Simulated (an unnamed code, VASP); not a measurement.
## InGaAs2: VASP beside the unnamed code

Wanted: the spread between two codes on one cell, functional and k mesh. The cell is invented: As first built, before any earlier steps moved the atoms: ordered cell of the InGaAs line on the GaAs structure. It may not be a known or stable phase. The cell comes out of the VASP series on this material, whose earlier steps may have relaxed, scaled or displaced it; both programs get it as it stands.

Main program and level: unnamed code; plane waves, with VASP 6.6.1 beside it; relaxation of cell and atoms at LDA.

**1. The starting structure**

The structure is tetragonal, space group P-4m2 (No. 115). The conventional cell has a = 4.106 Å, b = 4.106 Å, c = 5.854 Å, α = 90.00°, β = 90.00°, γ = 90.00°. Nearest to In lie 4 As at 2.59 Å. As has 2 Ga at 2.46 Å and 2 In at 2.59 Å nearest. Ga has 4 As at 2.46 Å nearest. As first built, before any earlier steps moved the atoms: ordered cell of the InGaAs line on the GaAs structure. Farther neighbours are not listed.

Structure file:

```xyz
8
Lattice="5.8540 0.0000 0.0000 0.0000 5.8074 0.0000 0.0000 0.0000 5.8074" Properties=species:S:1:pos:R:3 pbc="T T T"
In    0.0000    0.0000    0.0000
In    0.0000    2.9037    2.9037
As    1.5795    1.4518    1.4518
As    1.5795    4.3555    4.3555
As    4.2745    1.4518    4.3555
As    4.2745    4.3555    1.4518
Ga    2.9270    0.0000    2.9037
Ga    2.9270    2.9037    0.0000
```

**2. VASP: relaxation of cell and atoms, LDA**

The relaxed volume is the usual yardstick between codes: its relative difference is about their pressure difference at one cell divided by the bulk modulus.

Lines of VASP's logs that name or quote its potential files are left out.

Contents of INCAR:

```
SYSTEM = InGaAs2
PREC = Accurate
ENCUT = 500
EDIFF = 1E-07
NELM = 100
ISMEAR = 0
SIGMA = 0.05
LREAL = .FALSE.
ALGO = Normal
GGA = CA
NBANDS = 44
LORBIT = 11
LWAVE = .FALSE.
LCHARG = .FALSE.
KPAR = 16
IBRION = 2
NSW = 50
ISIF = 3
EDIFFG = -0.003
```

Contents of POSCAR:

```
InGaAs2
1.0
    5.8539706416      0.0000000000      0.0000000000
    0.0000000000      5.8073632080      0.0000000000
    0.0000000000      0.0000000000      5.8073632080
In As Ga
2 4 2
Direct
    0.0000000000      0.0000000000      0.0000000000
    0.0000000000      0.5000000000      0.5000000000
    0.2698156771      0.2500000000      0.2500000000
    0.2698156771      0.7500000000      0.7500000000
    0.7301843229      0.2500000000      0.7500000000
    0.7301843229      0.7500000000      0.2500000000
    0.5000000000      0.0000000000      0.5000000000
    0.5000000000      0.5000000000      0.0000000000
```

Contents of KPOINTS:

```
Automatic mesh
0
Gamma
6 6 6
0 0 0
```

PAW data sets: In_d, As and Ga_d (LDA family, release 64).

On the command line:

```console
$ mpirun -np 16 vasp_std
```

Numbers of over 12 decimals in the logs are rounded to 6 here.

The log of the run:

```text
[banner, memory and clock lines left out]
running   16 mpi-ranks, on    1 nodes
 distrk:  each k-point on    1 cores,   16 groups
 distr:  one band on    1 cores,    1 groups

 POSCAR found type information on POSCAR InAsGa
 POSCAR found :  3 types and       8 ions
|                                                                             |
|           W    W    AA    RRRRR   N    N  II  N    N   GGGG   !!!           |
|           W    W   A  A   R    R  NN   N  II  NN   N  G    G  !!!           |
|           W    W  A    A  R    R  N N  N  II  N N  N  G       !!!           |
|           W WW W  AAAAAA  RRRRR   N  N N  II  N  N N  G  GGG   !            |
|           WW  WW  A    A  R   R   N   NN  II  N   NN  G    G                |
|           W    W  A    A  R    R  N    N  II  N    N   GGGG   !!!           |
|                                                                             |
|     For optimal performance we recommend to set                             |
|       NCORE = 2 up to number-of-cores-per-socket                            |
|     NCORE specifies how many cores store one orbital (NPAR=cpu/NCORE).      |
|     This setting can greatly improve the performance of VASP for DFT.       |
|     The default, NCORE=1 might be grossly inefficient on modern             |
|     multi-core architectures or massively parallel machines. Do your        |
|     Unfortunately you need to use the default for GW and RPA                |
|     calculations (for HF NCORE is supported but not extensively tested      |
|     yet).                                                                   |
|                                                                             |

 LDA part: xc-table for (Slater(with rela. corr.)+CA(PZ))
 , standard interpolation
 POSCAR, INCAR and KPOINTS ok, starting setup
 FFT: planning ... GRIDC
 FFT: planning ... GRID_SOFT
 FFT: planning ... GRID
 WAVECAR not read
 entering main loop
       N       E                     dE             d eps       ncg     rms          rms(c)
DAV:   1     0.670046441840E+03    0.67005E+03   -0.31748E+04  3580   0.202E+03
DAV:   2     0.721158082585E+02   -0.59793E+03   -0.58399E+03  3688   0.532E+02
DAV:   3    -0.313500163866E+02   -0.10347E+03   -0.10041E+03  4044   0.201E+02
DAV:   4    -0.380406919600E+02   -0.66907E+01   -0.66462E+01  4464   0.492E+01
DAV:   5    -0.382837190174E+02   -0.24303E+00   -0.24275E+00  5324   0.990E+00    0.842E+00
DAV:   6    -0.373420958938E+02    0.94162E+00   -0.16274E+00  4872   0.141E+01    0.455E+00
DAV:   7    -0.371952625611E+02    0.14683E+00   -0.84666E-01  4920   0.447E+00    0.113E+00
DAV:   8    -0.371830019537E+02    0.12261E-01   -0.12557E-01  4536   0.359E+00    0.601E-01
DAV:   9    -0.371817211570E+02    0.12808E-02   -0.12548E-02  4944   0.145E+00    0.328E-01
DAV:  10    -0.371818778594E+02   -0.15670E-03   -0.17415E-03  4752   0.282E-01    0.167E-01
DAV:  11    -0.371818850795E+02   -0.72202E-05   -0.33069E-04  5860   0.174E-01    0.973E-02
DAV:  12    -0.371818707429E+02    0.14337E-04   -0.81352E-05  4892   0.755E-02    0.178E-02
DAV:  13    -0.371818717269E+02   -0.98399E-06   -0.10602E-05  4776   0.144E-02    0.409E-03
DAV:  14    -0.371818714165E+02    0.31036E-06   -0.18990E-06  3980   0.722E-03    0.280E-03
DAV:  15    -0.371818714181E+02   -0.15971E-08   -0.15434E-07  2628   0.300E-03
   1 F= -.37181871E+02 E0= -.37181738E+02  d E =-.371819E+02
 curvature:   0.00 expect dE= 0.000E+00 dE for cont linesearch  0.000E+00
 trial: gam= 0.00000 g(F)=  0.171E-05 g(S)=  0.208E-05 ort = 0.000E+00 (trialstep = 0.100E+01)
 search vector abs. value=  0.379E-05
 reached required accuracy - stopping structural energy minimisation
```

OUTCAR, selected parts (step 2):

```text
ion  position               nearest neighbor table
   1  0.000  0.000  0.000-   3 2.59   4 2.59   5 2.59   6 2.59
   2  0.000  0.500  0.500-   3 2.59   4 2.59   5 2.59   6 2.59
   3  0.270  0.250  0.250-   7 2.46   8 2.46   1 2.59   2 2.59
   4  0.270  0.750  0.750-   7 2.46   8 2.46   1 2.59   2 2.59
   5  0.730  0.250  0.750-   7 2.46   8 2.46   1 2.59   2 2.59
   6  0.730  0.750  0.250-   7 2.46   8 2.46   1 2.59   2 2.59
   7  0.500  0.000  0.500-   3 2.46   4 2.46   5 2.46   6 2.46
   8  0.500  0.500  0.000-   3 2.46   4 2.46   5 2.46   6 2.46

  LATTYP: Found a simple tetragonal cell.
 ALAT       =     5.8073632080
 C/A-ratio  =     1.0080255758

 Subroutine GETGRP returns: Found  8 space group operations
 (whereof  8 operations were pure point group operations)

The static configuration has the point symmetry D_2d.

 Found     40 irreducible k-points:

   k-points           NKPTS =     40   k-points in BZ     NKDIM =     40   number of bands    NBANDS=     44

   dimension x,y,z NGX =    48 NGY =   42 NGZ =   42
   dimension x,y,z NGXF=    96 NGYF=   84 NGZF=   84

   ENCUT  =  500.0 eV  36.75 Ry    6.06 a.u.  10.67 10.59 10.59*2*pi/ulx,y,z

   NELECT =      72.0000    total number of electrons

 k-points in reciprocal lattice and weights: Automatic mesh
   0.00000000  0.00000000  0.00000000       0.005
   0.16666667  0.00000000  0.00000000       0.009
   0.33333333  0.00000000  0.00000000       0.009
   0.50000000  0.00000000  0.00000000       0.005
   0.00000000  0.16666667  0.00000000       0.019
   0.16666667  0.16666667  0.00000000       0.037
   0.33333333  0.16666667  0.00000000       0.037
   0.50000000  0.16666667  0.00000000       0.019
   0.00000000  0.33333333  0.00000000       0.019
[...]
0.33333333  0.50000000  0.50000000       0.009
   0.50000000  0.50000000  0.50000000       0.005

 average (electrostatic) potential at core
       1 -96.1761       2 -96.1761       3 -53.2616       4 -53.2616       5 -53.2616
       6 -53.2616       7 -67.1136       8 -67.1136

 E-fermi :   4.3263

 k-point     1 :       0.0000    0.0000    0.0000
  band No.  band energies     occupation
    ...
     33       1.8890      2.00000
     34       4.1252      2.00000
     35       4.1989      1.99969
     36       4.3261      1.00440
     37       4.3261      1.00440
     38       5.6237      0.00000
     39       5.6237      0.00000
     40       5.7451      0.00000
     41       5.8420      0.00000
     42       6.0783      0.00000
    ...

 k-point     2 :       0.1667    0.0000    0.0000
  band No.  band energies     occupation
    ...
     32       1.7818      2.00000
     33       1.7818      2.00000
     34       2.8367      2.00000
     35       4.0294      2.00000
     36       4.0294      2.00000
     37       5.3900      0.00000
     38       5.7240      0.00000
     39       6.1107      0.00000
     40       6.1107      0.00000
     41       6.3794      0.00000
    ...

 k-point     3 :       0.3333    0.0000    0.0000
  band No.  band energies     occupation
    ...
     32       1.5251      2.00000
     33       2.0726      2.00000
     34       2.0726      2.00000
     35       3.4301      2.00000
     36       3.4301      2.00000
     37       5.8578      0.00000
     38       6.2021      0.00000
     39       7.0168      0.00000
     40       7.3201      0.00000
     41       7.3201      0.00000
    ...

  Total       -0.0085509     -0.0116644     -0.0116644      0.0000000      0.0000000     -0.0000000
  in kB       -0.0693927     -0.0946592     -0.0946592      0.0000000      0.0000000     -0.0000000
  external PRESSURE =      -0.0862370 kB  Pullay stress =       0.0000000 kB

  energy-cutoff  :      500.00
  volume of cell :      197.43
      direct lattice vectors                 reciprocal lattice vectors
     5.853970642  0.000000000  0.000000000     0.170824225  0.000000000  0.000000000
     0.000000000  5.807363208  0.000000000     0.000000000  0.172195188  0.000000000
     0.000000000  0.000000000  5.807363208     0.000000000  0.000000000  0.172195188

 POSITION                                       TOTAL-FORCE (eV/Angst)
 -----------------------------------------------------------------------------------
      0.00000      0.00000      0.00000         0.000000     -0.000000      0.000000
      0.00000      2.90368      2.90368         0.000000     -0.000000      0.000000
      1.57949      1.45184      1.45184        -0.002978     -0.000000     -0.000000
      1.57949      4.35552      4.35552        -0.002978     -0.000000     -0.000000
      4.27448      1.45184      4.35552         0.002978      0.000000     -0.000000
      4.27448      4.35552      1.45184         0.002978      0.000000     -0.000000
      2.92699      0.00000      2.90368         0.000000      0.000000      0.000000
      2.92699      2.90368      0.00000         0.000000      0.000000      0.000000
 -----------------------------------------------------------------------------------
    total drift:                                0.000000      0.000000     -0.000000

  FREE ENERGIE OF THE ION-ELECTRON SYSTEM (eV)
  ---------------------------------------------------
  free  energy   TOTEN  =       -37.1818714181 eV

  energy  without entropy=      -37.1816053687  energy(sigma->0) =      -37.18173839

 reached required accuracy - stopping structural energy minimisation

 total charge
# of ion       s       p       d       tot
------------------------------------------
    1        0.867   0.789   9.887  11.543
    2        0.867   0.789   9.887  11.543
    3        1.224   1.585   0.027   2.836
    4        1.224   1.585   0.027   2.836
    5        1.224   1.585   0.027   2.836
    6        1.224   1.585   0.027   2.836
    7        0.896   0.781   9.994  11.670
    8        0.896   0.781   9.994  11.670
--------------------------------------------------
tot          8.421   9.479  39.871  57.771

[... 3 further parts left out ...]
```

CONTCAR:

```
InGaAs2
   1.00000000000000
     5.8539706416000001    0.0000000000000000    0.0000000000000000
     0.0000000000000000    5.8073632079999999    0.0000000000000000
     0.0000000000000000    0.0000000000000000    5.8073632079999999
  In              As              Ga
     2     4     2
Direct
     0.0000000000000000    0.0000000000000000    0.0000000000000000
     0.0000000000000000    0.5000000000000000    0.5000000000000000
     0.2698156770999987    0.2500000000000000    0.2500000000000000
     0.2698156770999987    0.7500000000000000    0.7500000000000000
     0.7301843229000013    0.2500000000000000    0.7500000000000000
     0.7301843229000013    0.7500000000000000    0.2500000000000000
     0.5000000000000000    0.0000000000000000    0.5000000000000000
     0.5000000000000000    0.5000000000000000    0.0000000000000000
```

The run keeps the 8 symmetry operations of its start, so it cannot find a distortion of lower symmetry.

[end of part 1 of 2]

[Lines on the potential files, build, host, timing and source positions are cut from VASP's logs without a mark.]

[Logs are printed without paths, hosts, clocks, repeated set-up lines and the standing remarks that a program may print on its own settings, such as how far it seeks lower states.]

[Hosts, paths, dates, database ids (printed as entryN), source tags and the programs' standing remarks are cut or masked in the printed files.]
